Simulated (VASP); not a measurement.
# AlTlO2 (P4/mmm) in VASP: single point with PBEsol

Aim: the single point of AlTlO2 with PBEsol.

Everything below comes from runs of VASP 6.6.1. Logs are shortened: lines on timing, memory, paths and dates and some standing lists are left out, and cuts for length are marked.

### 1 The cell of the first run

The structure is tetragonal, space group P4/mmm (No. 123). Conventional cell: a = 3.395 Å, b = 3.395 Å, c = 4.892 Å, α = 90.00°, β = 90.00°, γ = 90.00°. Within 3.2 Å of Tl (site symmetry 4/mmm) lie 6 O at 2.40 to 2.45 Å. Within 3.2 Å of O (site symmetry 4/mmm) lie 4 Al at 2.40 Å and 2 Tl at 2.45 Å. Within 3.2 Å of O (site symmetry 4/mmm) lie 4 Tl at 2.40 Å and 2 Al at 2.45 Å. Al (site symmetry 4/mmm) has 6 O at 2.40 to 2.45 Å within 3.2 Å.

### 2 Single point, PBEsol

Contents of INCAR:

```
PREC = Accurate
ENCUT = 520
EDIFF = 1E-6
ISMEAR = -1
SIGMA = 0.02
LREAL = False
LASPH = True
NELM = 80
ALGO = Normal
ISIF = 2
LWAVE = False
LCHARG = True
GGA = PS
LELF = True
LVHAR = True
NBANDS = 22
```

Contents of KPOINTS:

```
regular mesh
0
Gamma
  6 6 4
```

Contents of POSCAR:

```
AlTlO2
1.0
    3.3949716460      0.0000000000      0.0000000000
    0.0000000000      3.3949716460      0.0000000000
    0.0000000000      0.0000000000      4.8915014821
Tl O Al
1 2 1
Direct
    0.0000000000      0.0000000000      0.0000000000
    0.0000000000      0.0000000000      0.5000000000
    0.5000000000      0.5000000000      0.0000000000
    0.5000000000      0.5000000000      0.5000000000
```

Potentials or basis: VASP PAW PBE potentials, release 64 (Tl_d, O, Al).

Launch:

```console
$ cat potpaw_PBE.64/Tl_d/POTCAR potpaw_PBE.64/O/POTCAR potpaw_PBE.64/Al/POTCAR > POTCAR
$ mpirun -np 1 vasp_std > vasp.out
```

OUTCAR:

```text
PREC = Accurate
   ENCUT = 520
   EDIFF = 1E-6
   ISMEAR = -1
   LREAL = False
   LASPH = True
   NELM = 80
   ISIF = 2
   GGA = PS

 ion  position               nearest neighbor table
   1  0.000  0.000  0.000-   3 2.40   3 2.40   3 2.40   3 2.40   2 2.45   2 2.45   4 3.43   4 3.43
                             4 3.43   4 3.43   4 3.43   4 3.43   4 3.43   4 3.43
   2  0.000  0.000  0.500-   4 2.40   4 2.40   4 2.40   4 2.40   1 2.45   1 2.45
   3  0.500  0.500  0.000-   1 2.40   1 2.40   1 2.40   1 2.40   4 2.45   4 2.45
   4  0.500  0.500  0.500-   2 2.40   2 2.40   2 2.40   2 2.40   3 2.45   3 2.45   1 3.43   1 3.43
                             1 3.43   1 3.43   1 3.43   1 3.43   1 3.43   1 3.43

  LATTYP: Found a simple tetragonal cell.
 ALAT       =     3.3949716460
 C/A-ratio  =     1.4408077569

  Lattice vectors:

 A1 = (   3.3949716460,   0.0000000000,   0.0000000000)
 A2 = (   0.0000000000,   3.3949716460,   0.0000000000)
 A3 = (   0.0000000000,   0.0000000000,   4.8915014821)

Analysis of symmetry for initial positions (statically):
=====================================================================
 Subroutine PRICEL returns:
 Original cell was already a primitive cell.

 Routine SETGRP: Setting up the symmetry group for a
 simple tetragonal supercell.

 Subroutine GETGRP returns: Found 16 space group operations
 (whereof 16 operations were pure point group operations)
 out of a pool of 16 trial point group operations.

The static configuration has the point symmetry D_4h.

Analysis of symmetry for dynamics (positions and initial velocities):
=====================================================================
 Subroutine PRICEL returns:
 Original cell was already a primitive cell.

 Routine SETGRP: Setting up the symmetry group for a
 simple tetragonal supercell.

 Subroutine GETGRP returns: Found 16 space group operations
 (whereof 16 operations were pure point group operations)
 out of a pool of 16 trial point group operations.

The dynamic configuration has the point symmetry D_4h.

 Subroutine INISYM returns: Found 16 space group operations
 (whereof 16 operations are pure point group operations),
 and found     1 'primitive' translations

----------------------------------------------------------------------------------------

                                     Primitive cell

  volume of cell :      56.3786

  direct lattice vectors                    reciprocal lattice vectors
     3.394971646  0.000000000  0.000000000     0.294553270  0.000000000  0.000000000
     0.000000000  3.394971646  0.000000000     0.000000000  0.294553270  0.000000000
     0.000000000  0.000000000  4.891501482     0.000000000  0.000000000  0.204436205

  length of vectors
     3.394971646  3.394971646  4.891501482     0.294553270  0.294553270  0.204436205

  position of ions in fractional coordinates (direct lattice)
     0.000000000  0.000000000  0.000000000
     0.000000000  0.000000000  0.500000000
     0.500000000  0.500000000  0.000000000
     0.500000000  0.500000000  0.500000000

  ion indices of the primitive-cell ions
   primitive index   ion index
                 1           1
                 2           2
                 3           3
                 4           4

----------------------------------------------------------------------------------------

 KPOINTS: regular mesh

Automatic generation of k-mesh.
 Grid dimensions read from file:
 generate k-points for:    6    6    4

 Generating k-lattice:

  Cartesian coordinates                     Fractional coordinates (reciprocal lattice)
     0.049092212  0.000000000  0.000000000     0.166666667  0.000000000  0.000000000
     0.000000000  0.049092212  0.000000000     0.000000000  0.166666667  0.000000000
     0.000000000  0.000000000  0.051109051     0.000000000  0.000000000  0.250000000

  Length of vectors
     0.049092212  0.049092212  0.051109051

  Shift w.r.t. Gamma in fractional coordinates (k-lattice)
     0.000000000  0.000000000  0.000000000

 Subroutine IBZKPT returns following result:
 ===========================================

 Found     30 irreducible k-points:

 Following reciprocal coordinates:
            Coordinates               Weight
  0.000000  0.000000  0.000000      1.000000
  0.166667  0.000000  0.000000      4.000000
  0.333333  0.000000  0.000000      4.000000
  0.500000  0.000000  0.000000      2.000000
  0.166667  0.166667  0.000000      4.000000
  0.333333  0.166667  0.000000      8.000000
[... 16 lines left out ...]
  0.333333  0.000000  0.500000      4.000000
  0.500000  0.000000  0.500000      2.000000
 [... further k-points ...]
   k-points           NKPTS =     30   k-points in BZ     NKDIM =     30   number of bands    NBANDS=     22
   number of dos      NEDOS =    301   number of ions     NIONS =      4
   total plane-waves  NPLWV =  28224
   dimension x,y,z NGX =    28 NGY =   28 NGZ =   36
   dimension x,y,z NGXF=    56 NGYF=   56 NGZF=   72
   ions per type =               1   2   1
   NGX,Y,Z   is equivalent  to a cutoff of  13.71, 13.71, 12.24 a.u.
   NGXF,Y,Z  is equivalent  to a cutoff of  27.42, 27.42, 24.47 a.u.
 SYSTEM =  unknown system
   PREC   = accura    normal or accurate (medium, high low for compatibility)
   ISTART =      0    job   : 0-new  1-cont  2-samecut
   ICHARG =      2    charge: 1-file 2-atom 10-const
   ISPIN  =      1    spin polarized calculation?
   LNONCOLLINEAR =      F non collinear calculations
   LSORBIT =      F    spin-orbit coupling
   LASPH  =      T    aspherical Exc in radial PAW
   ENCUT  =  520.0 eV  38.22 Ry    6.18 a.u.   6.31  6.31  9.09*2*pi/ulx,y,z
   NELM   =     80;   NELMIN=  2; NELMDL= -5     # of ELM steps
   EDIFF  = 0.1E-05   stopping-criterion for ELM
   LREAL  =      F    real-space projection
   EDIFFG = 0.1E-04   stopping-criterion for IOM
   NSW    =      0    number of steps for IOM
   IBRION =     -1    ionic relax: 0-MD 1-quasi-New 2-CG
   NFREE  =      0    steps in history (QN), initial steepest desc. (CG)
   ISIF   =      2    stress and relaxation
   ISYM   =      2    0-nonsym 1-usesym 2-fastsym
   POTIM  = 0.5000    time-step for ionic-motion
   TEBEG  =    0.0;   TEEND  =   0.0 temperature during run
   PSTRESS=    0.0 pullay stress
   NELECT =      28.0000    total number of electrons
   NUPDOWN=      -1.0000    fix difference up-down
   EMIN   =  10.00;   EMAX   =-10.00  energy-range for DOS
   EFERMI =   0.00;   METHOD = LEGACY
   ISMEAR =    -1;   SIGMA  =   0.02  broadening in eV -4-tet -1-fermi 0-gaus
   EFERMI_NEDOS =   21; number of points for ismear=-14 and -15
   IALGO  =     38    algorithm
   IMIX   =      4    mixing-type and parameters
     AMIX     =   0.40;   BMIX     =  1.00
     AMIX_MAG =   1.60;   BMIX_MAG =  1.00
  volume/ion in A,a.u.               =      14.09        95.12
  Fermi-wavevector in a.u.,A,eV,Ry     =   1.296451  2.449937 22.868461  1.680784
  Thomas-Fermi vector in A             =   2.427906
   LORBIT       =      0    0 simple, 1 ext, 2 COOP (PROOUT), +10 PAW based schemes
   GGA     = PS    functional components
   LHFCALC =     F    Hartree Fock is set to
   AEXX    =    0.0000 exact exchange contribution
   IVDW    =     0    specifies the selected vdW correction
   LEPSILON=     F    determine dielectric tensor
   LRPA    =     F    only Hartree local field effects (RPA)
 non-spin polarized calculation
  energy-cutoff  :      520.00
  volume of cell :       56.38
 maximum number of plane-waves:      1536
 NGX is ok and might be reduce to    28
   NGX = 13   NGY = 13   NGZ = 19

 number of electron      27.9999985 magnetization

 Free energy of the ion-electron system (eV)
  ---------------------------------------------------
  ext. energy  EPLUGINS =         0.00000000
  ---------------------------------------------------
  free energy    TOTEN  =       -19.97411449 eV

  energy without entropy =      -19.97287170  energy(sigma->0) =      -19.97349309

 E-fermi :   7.2774     XC(G=0): -11.0487

 val. band max:        7.2633655372   @ k =   0.5000   0.5000   0.5000
 cond. band min:       7.2925116249   @ k =   0.1667   0.1667   0.5000
 fundamental gap:      0.0291460878
 Fermi energy:         7.2773931633

 k-point     1 :       0.0000    0.0000    0.0000
  band No.  band energies     occupation
      1     -12.2495      2.00000
      2     -11.5580      2.00000
      3      -4.3745      2.00000
      4      -3.8285      2.00000
      5      -3.8285      2.00000
      6      -3.7231      2.00000
[... 14 lines left out ...]
     21      17.8258      0.00000
     22      17.8382      0.00000

 k-point     2 :       0.1667    0.0000    0.0000
  band No.  band energies     occupation
      1     -12.1264      2.00000
      2     -11.5118      2.00000
      3      -4.3172      2.00000
      4      -3.9339      2.00000
      5      -3.8915      2.00000
      6      -3.8210      2.00000
[... 14 lines left out ...]
     21      16.1393      0.00000
     22      17.7045      0.00000

 k-point     3 :       0.3333    0.0000    0.0000
  band No.  band energies     occupation
      1     -11.8463      2.00000
      2     -11.4335      2.00000
      3      -4.3664      2.00000
      4      -4.1913      2.00000
      5      -4.1234      2.00000
      6      -3.8060      2.00000
[... 14 lines left out ...]
     21      16.3078      0.00000
     22      17.2631      0.00000

 k-point     4 :       0.5000    0.0000    0.0000
  band No.  band energies     occupation
      1     -11.6708      2.00000
      2     -11.4183      2.00000
      3      -4.4925      2.00000
      4      -4.3267      2.00000
      5      -4.2099      2.00000
      6      -3.7985      2.00000
[... 14 lines left out ...]
     21      15.7178      0.00000
     22      18.5745      0.00000

 k-point     5 :       0.1667    0.1667    0.0000
  band No.  band energies     occupation
      1     -12.0239      2.00000
      2     -11.4803      2.00000
      3      -4.2146      2.00000
      4      -4.0724      2.00000
      5      -3.9471      2.00000
      6      -3.8860      2.00000
[... 417 lines left out ...]
 k-point    22 :       0.1667    0.0000    0.5000
  band No.  band energies     occupation
      1     -11.7823      2.00000
      2     -11.7335      2.00000
      3      -4.3246      2.00000
      4      -4.1567      2.00000
      5      -3.9967      2.00000
      6      -3.8905      2.00000
[... 14 lines left out ...]
     21      15.8247      0.00000
     22      15.8674      0.00000

 k-point    23 :       0.3333    0.0000    0.5000
  band No.  band energies     occupation
      1     -11.6027      2.00000
      2     -11.5327      2.00000
      3      -4.4311      2.00000
      4      -4.2510      2.00000
      5      -4.1896      2.00000
      6      -4.0272      2.00000
[... 14 lines left out ...]
     21      15.4493      0.00000
     22      17.3483      0.00000

 k-point    24 :       0.5000    0.0000    0.5000
  band No.  band energies     occupation
      1     -11.5342      2.00000
      2     -11.3976      2.00000
      3      -4.5495      2.00000
      4      -4.3765      2.00000
      5      -4.3249      2.00000
      6      -3.9496      2.00000
[... 14 lines left out ...]
     21      15.1271      0.00000
     22      17.2562      0.00000

 [... further k-points ...]
[... 5 lines left out ...]
  --------------------------------------------------------------------------------------
  -------------------------------------------------------------------------------------
  Total       -0.6128499     -0.6128499     -0.7691048      0.0000000      0.0000000      0.0000000
  in kB      -17.4160706    -17.4160706    -21.8565512      0.0000000      0.0000000      0.0000000
  external PRESSURE =     -18.8962308 kB  Pullay stress =       0.0000000 kB

 VOLUME and BASIS-vectors are now :
 -----------------------------------------------------------------------------
  energy-cutoff  :      520.00
  volume of cell :       56.38
      direct lattice vectors                 reciprocal lattice vectors
     3.394971646  0.000000000  0.000000000     0.294553270  0.000000000  0.000000000
     0.000000000  3.394971646  0.000000000     0.000000000  0.294553270  0.000000000
     0.000000000  0.000000000  4.891501482     0.000000000  0.000000000  0.204436205

 POSITION                                       TOTAL-FORCE (eV/Angst)
 -----------------------------------------------------------------------------------
      0.00000      0.00000      0.00000         0.000000      0.000000      0.000000
      0.00000      0.00000      2.44575         0.000000      0.000000      0.000000
      1.69749      1.69749      0.00000         0.000000      0.000000      0.000000
      1.69749      1.69749      2.44575         0.000000      0.000000      0.000000
 -----------------------------------------------------------------------------------
    total drift:                               -0.000000      0.000000     -0.000000

  FREE ENERGIE OF THE ION-ELECTRON SYSTEM (eV)
  ---------------------------------------------------
  free  energy   TOTEN  =       -19.9741144858 eV

  energy  without entropy=      -19.9728717014  energy(sigma->0) =      -19.97349309
```

Wall time 18 s (1 thread of Intel Xeon Platinum 8488C (Sapphire Rapids), shared host); peak memory 0.19 GiB.

What came out:

- Free energy: -19.9741 eV
- Pressure: -1.9 GPa
- Band gap on the k mesh: zero (bands 14 and 15 overlap by 3.40 eV)

Caveat: the PAW data sets were made with another functional, which shifts forces and pressure a little; spin-orbit coupling is left out, which moves the levels of the heavy elements.
